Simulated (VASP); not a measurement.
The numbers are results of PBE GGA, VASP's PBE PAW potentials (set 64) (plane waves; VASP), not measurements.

VASP input:

INCAR:
```
SYSTEM = C
PREC = Accurate; ENCUT = 520; LREAL = F
LASPH = T
EDIFF = 1E-7; NELM = 100; ALGO = Normal
ISMEAR = 0; SIGMA = 0.05
GGA = PE
IBRION = 6; NSW = 1; ISIF = 2
POTIM = 0.015; NFREE = 2
LWAVE = F; LCHARG = F
LPHON_DISPERSION = T
```

**KPOINTS**
```
Automatic mesh
0
Gamma
4 4 4
0 0 0
```

**QPOINTS**
```
k-points along high-symmetry lines
13
Line-mode
Cartesian
  0.000000   0.000000   0.000000 ! GAMMA
  0.000000   0.278001   0.000000 ! X

  0.000000   0.278001   0.000000 ! X
  0.069500   0.278001   0.069500 ! U

  0.208501   0.208501   0.000000 ! K
  0.000000   0.000000   0.000000 ! GAMMA

  0.000000   0.000000   0.000000 ! GAMMA
  0.139001   0.139001   0.139001 ! L

  0.139001   0.139001   0.139001 ! L
  0.139001   0.278001   0.000000 ! W

  0.139001   0.278001   0.000000 ! W
  0.000000   0.278001   0.000000 ! X
```

POSCAR:
```
C
1
    0.0000000000     5.3956637328     5.3956637328
    5.3956637328     0.0000000000     5.3956637328
    5.3956637328     5.3956637328     0.0000000000
C
54
Direct
  0.0000000000   0.0000000000   0.0000000000
  0.0000000000   0.0000000000   0.3333333333
  0.0000000000   0.0000000000   0.6666666667
  0.0000000000   0.3333333333   0.0000000000
  0.0000000000   0.3333333333   0.3333333333
  0.0000000000   0.3333333333   0.6666666667
  0.0000000000   0.6666666667   0.0000000000
  0.0000000000   0.6666666667   0.3333333333
  0.0000000000   0.6666666667   0.6666666667
  0.3333333333   0.0000000000   0.0000000000
  0.3333333333   0.0000000000   0.3333333333
  0.3333333333   0.0000000000   0.6666666667
  0.3333333333   0.3333333333   0.0000000000
  0.3333333333   0.3333333333   0.3333333333
  0.3333333333   0.3333333333   0.6666666667
  0.3333333333   0.6666666667   0.0000000000
  0.3333333333   0.6666666667   0.3333333333
  0.3333333333   0.6666666667   0.6666666667
  0.6666666667   0.0000000000   0.0000000000
  0.6666666667   0.0000000000   0.3333333333
  0.6666666667   0.0000000000   0.6666666667
  0.6666666667   0.3333333333   0.0000000000
  0.6666666667   0.3333333333   0.3333333333
  0.6666666667   0.3333333333   0.6666666667
  0.6666666667   0.6666666667   0.0000000000
  0.6666666667   0.6666666667   0.3333333333
  0.6666666667   0.6666666667   0.6666666667
  0.0833333333   0.0833333333   0.0833333333
  0.0833333333   0.0833333333   0.4166666667
  0.0833333333   0.0833333333   0.7500000000
  0.0833333333   0.4166666667   0.0833333333
  0.0833333333   0.4166666667   0.4166666667
  0.0833333333   0.4166666667   0.7500000000
  0.0833333333   0.7500000000   0.0833333333
  0.0833333333   0.7500000000   0.4166666667
  0.0833333333   0.7500000000   0.7500000000
  0.4166666667   0.0833333333   0.0833333333
  0.4166666667   0.0833333333   0.4166666667
  0.4166666667   0.0833333333   0.7500000000
  0.4166666667   0.4166666667   0.0833333333
  0.4166666667   0.4166666667   0.4166666667
  0.4166666667   0.4166666667   0.7500000000
  0.4166666667   0.7500000000   0.0833333333
  0.4166666667   0.7500000000   0.4166666667
  0.4166666667   0.7500000000   0.7500000000
  0.7500000000   0.0833333333   0.0833333333
  0.7500000000   0.0833333333   0.4166666667
  0.7500000000   0.0833333333   0.7500000000
  0.7500000000   0.4166666667   0.0833333333
  0.7500000000   0.4166666667   0.4166666667
  0.7500000000   0.4166666667   0.7500000000
  0.7500000000   0.7500000000   0.0833333333
  0.7500000000   0.7500000000   0.4166666667
  0.7500000000   0.7500000000   0.7500000000
```

POTCAR, in this order: C (PBE.64 set). Program: vasp_std.

Output

File OSZICAR:
```
       N       E                     dE             d eps       ncg     rms          rms(c)
DAV:   1     0.735647512903E+03    0.73565E+03   -0.11659E+05  2176   0.156E+03
DAV:   2    -0.448097171238E+03   -0.11837E+04   -0.11421E+04  2688   0.294E+02
DAV:   3    -0.505468717320E+03   -0.57372E+02   -0.56940E+02  2616   0.638E+01
DAV:   4    -0.506779316960E+03   -0.13106E+01   -0.13060E+01  2712   0.961E+00
DAV:   5    -0.506808876659E+03   -0.29560E-01   -0.29522E-01  2632   0.144E+00    0.279E+01
DAV:   6    -0.494845050701E+03    0.11964E+02   -0.85595E+00  2456   0.739E+00    0.167E+01
DAV:   7    -0.490830903395E+03    0.40141E+01   -0.10344E+01  2400   0.829E+00    0.356E+00
DAV:   8    -0.490863406093E+03   -0.32503E-01   -0.23868E-01  2608   0.125E+00    0.180E-01
DAV:   9    -0.490864537724E+03   -0.11316E-02   -0.39454E-03  2736   0.184E-01    0.779E-02
DAV:  10    -0.490865042722E+03   -0.50500E-03   -0.42889E-04  2552   0.691E-02    0.194E-02
DAV:  11    -0.490865038857E+03    0.38650E-05   -0.33040E-05  2616   0.170E-02    0.235E-03
DAV:  12    -0.490865039555E+03   -0.69757E-06   -0.80145E-07  2648   0.261E-03    0.111E-03
DAV:  13    -0.490865039506E+03    0.49138E-07   -0.64408E-08  1672   0.733E-04
   1 F= -.49086504E+03 E0= -.49086504E+03  d E =-.329758E-19
 Found     1 degrees of freedom:
       N       E                     dE             d eps       ncg     rms          rms(c)
DAV:   1    -0.490859791629E+03    0.52479E-02   -0.51046E-01  5216   0.217E+00    0.129E-01
DAV:   2    -0.490860364581E+03   -0.57295E-03   -0.78331E-03  6024   0.247E-01    0.829E-02
DAV:   3    -0.490860274297E+03    0.90284E-04   -0.36289E-04  5896   0.625E-02    0.352E-02
DAV:   4    -0.490860272907E+03    0.13902E-05   -0.89827E-05  5920   0.265E-02    0.146E-02
DAV:   5    -0.490860272907E+03    0.27103E-09   -0.64445E-06  5928   0.778E-03    0.496E-03
DAV:   6    -0.490860272759E+03    0.14816E-06   -0.16657E-06  6040   0.412E-03    0.162E-03
DAV:   7    -0.490860272781E+03   -0.22168E-07   -0.19316E-07  4072   0.122E-03
   2 F= -.49086027E+03 E0= -.49086027E+03  d E =-.221083E-17
       N       E                     dE             d eps       ncg     rms          rms(c)
DAV:   1    -0.490859159322E+03    0.11134E-02   -0.15485E+00  5104   0.358E+00    0.257E-01
DAV:   2    -0.490860592781E+03   -0.14335E-02   -0.23857E-02  6016   0.427E-01    0.160E-01
DAV:   3    -0.490860267342E+03    0.32544E-03   -0.16990E-03  5912   0.133E-01    0.532E-02
DAV:   4    -0.490860272697E+03   -0.53544E-05   -0.34668E-04  5896   0.511E-02    0.295E-02
DAV:   5    -0.490860273462E+03   -0.76557E-06   -0.34835E-05  5912   0.167E-02    0.872E-03
DAV:   6    -0.490860272686E+03    0.77657E-06   -0.63088E-06  5936   0.770E-03    0.382E-03
DAV:   7    -0.490860272788E+03   -0.10299E-06   -0.61535E-07  5784   0.208E-03    0.815E-04
DAV:   8    -0.490860272789E+03   -0.89312E-09   -0.31043E-08  3424   0.581E-04
   3 F= -.49086027E+03 E0= -.49086027E+03  d E =-.300939E-16
```

OUTCAR:
```
------------------------ aborting loop because EDIFF is reached ----------------------------------------
  FORCE on cell =-STRESS in cart. coord.  units (eV):
  Direction    XX          YY          ZZ          XY          YZ          ZX
  --------------------------------------------------------------------------------------
  Total      -16.3012539    -16.2956831    -16.2956831     -0.0000000     -0.0277770      0.0000000
  in kB      -83.1317594    -83.1033497    -83.1033497     -0.0000000     -0.1416549      0.0000000
  external PRESSURE =     -83.1128196 kB  Pullay stress =       0.0000000 kB
  volume of cell :      314.17
      direct lattice vectors                 reciprocal lattice vectors
     0.000000000  5.395663733  5.395663733    -0.092667005  0.092667005  0.092667005
     5.395663733  0.000000000  5.395663733     0.092667005 -0.092667005  0.092667005
     5.395663733  5.395663733  0.000000000     0.092667005  0.092667005 -0.092667005
 POSITION                                       TOTAL-FORCE (eV/Angst)
 -----------------------------------------------------------------------------------
     -0.01500      0.00000      0.00000         0.636012      0.000000      0.000000
      1.79855      1.79855      0.00000        -0.022376     -0.023746     -0.009453
      3.59711      3.59711      0.00000        -0.022807     -0.024304      0.009550
      1.79855      0.00000      1.79855        -0.022376     -0.009453     -0.023746
      3.59711      1.79855      1.79855        -0.000915     -0.000688     -0.000688
      5.39566      3.59711      1.79855         0.022656      0.009662     -0.009662
      3.59711      0.00000      3.59711        -0.022807      0.009550     -0.024304
      5.39566      1.79855      3.59711         0.022656     -0.009662      0.009662
      7.19422      3.59711      3.59711        -0.000899     -0.000685     -0.000685
      0.00000      1.79855      1.79855         0.022420      0.009326      0.009326
      1.79855      3.59711      1.79855        -0.000895     -0.000676      0.000676
      3.59711      5.39566      1.79855        -0.022807     -0.009550      0.024304
      1.79855      1.79855      3.59711        -0.000895      0.000676     -0.000676
      3.59711      3.59711      3.59711        -0.000915      0.000688      0.000688
      5.39566      5.39566      3.59711        -0.000996     -0.000001      0.000001
      3.59711      1.79855      5.39566        -0.022807      0.024304     -0.009550
      5.39566      3.59711      5.39566        -0.000996      0.000001     -0.000001
      7.19422      5.39566      5.39566        -0.001679      0.000000      0.000000
      0.00000      3.59711      3.59711         0.022420     -0.009326     -0.009326
      1.79855      5.39566      3.59711        -0.022376      0.009453      0.023746
      3.59711      7.19422      3.59711        -0.000918     -0.000684      0.000684
      1.79855      3.59711      5.39566        -0.022376      0.023746      0.009453
      3.59711      5.39566      5.39566        -0.001662      0.000000      0.000000
      5.39566      7.19422      5.39566        -0.000996     -0.000001      0.000001
      3.59711      3.59711      7.19422        -0.000918      0.000684     -0.000684
      5.39566      5.39566      7.19422        -0.000996      0.000001     -0.000001
      7.19422      7.19422      7.19422        -0.000899      0.000685      0.000685
      0.89928      0.89928      0.89928        -0.130354     -0.025542     -0.025542
      2.69783      2.69783      0.89928        -0.002015     -0.002194     -0.000006
      4.49639      4.49639      0.89928        -0.134662     -0.029596      0.029596
      2.69783      0.89928      2.69783        -0.002015     -0.000006     -0.002194
      4.49639      2.69783      2.69783        -0.009827      0.000000      0.000000
      6.29494      4.49639      2.69783         0.002507      0.000483      0.001348
      4.49639      0.89928      4.49639        -0.134662      0.029596     -0.029596
      6.29494      2.69783      4.49639         0.002507      0.001348      0.000483
      8.09350      4.49639      4.49639         0.000630      0.001348      0.001348
      0.89928      2.69783      2.69783        -0.009651      0.000000      0.000000
      2.69783      4.49639      2.69783        -0.002015      0.000006      0.002194
      4.49639      6.29494      2.69783         0.002568      0.000474     -0.001377
      2.69783      2.69783      4.49639        -0.002015      0.002194      0.000006
      4.49639      4.49639      4.49639         0.000729      0.000281      0.000281
      6.29494      6.29494      4.49639         0.000734      0.000286     -0.000286
      4.49639      2.69783      6.29494         0.002568     -0.001377      0.000474
      6.29494      4.49639      6.29494         0.000734     -0.000286      0.000286
      8.09350      6.29494      6.29494         0.000630     -0.001348     -0.001348
      0.89928      4.49639      4.49639        -0.130354      0.025542      0.025542
      2.69783      6.29494      4.49639         0.000703      0.001379     -0.001379
      4.49639      8.09350      4.49639         0.002568      0.001377     -0.000474
      2.69783      4.49639      6.29494         0.000703     -0.001379      0.001379
      4.49639      6.29494      6.29494         0.000729     -0.000281     -0.000281
      6.29494      8.09350      6.29494         0.002507     -0.001348     -0.000483
      4.49639      4.49639      8.09350         0.002568     -0.000474      0.001377
      6.29494      6.29494      8.09350         0.002507     -0.000483     -0.001348
      8.09350      8.09350      8.09350         0.000824      0.000000      0.000000
 -----------------------------------------------------------------------------------
    total drift:                                0.000013     -0.000000     -0.000000
  FREE ENERGIE OF THE ION-ELECTRON SYSTEM (eV)
  ---------------------------------------------------
  free  energy   TOTEN  =      -490.8602727894 eV

  energy  without entropy=     -490.8602727894  energy(sigma->0) =     -490.86027279
```
(Selected blocks of OUTCAR.)

The cell is a 3×3×3 supercell of C (diamond), held at a volume larger than the equilibrium one, hence the negative pressure.
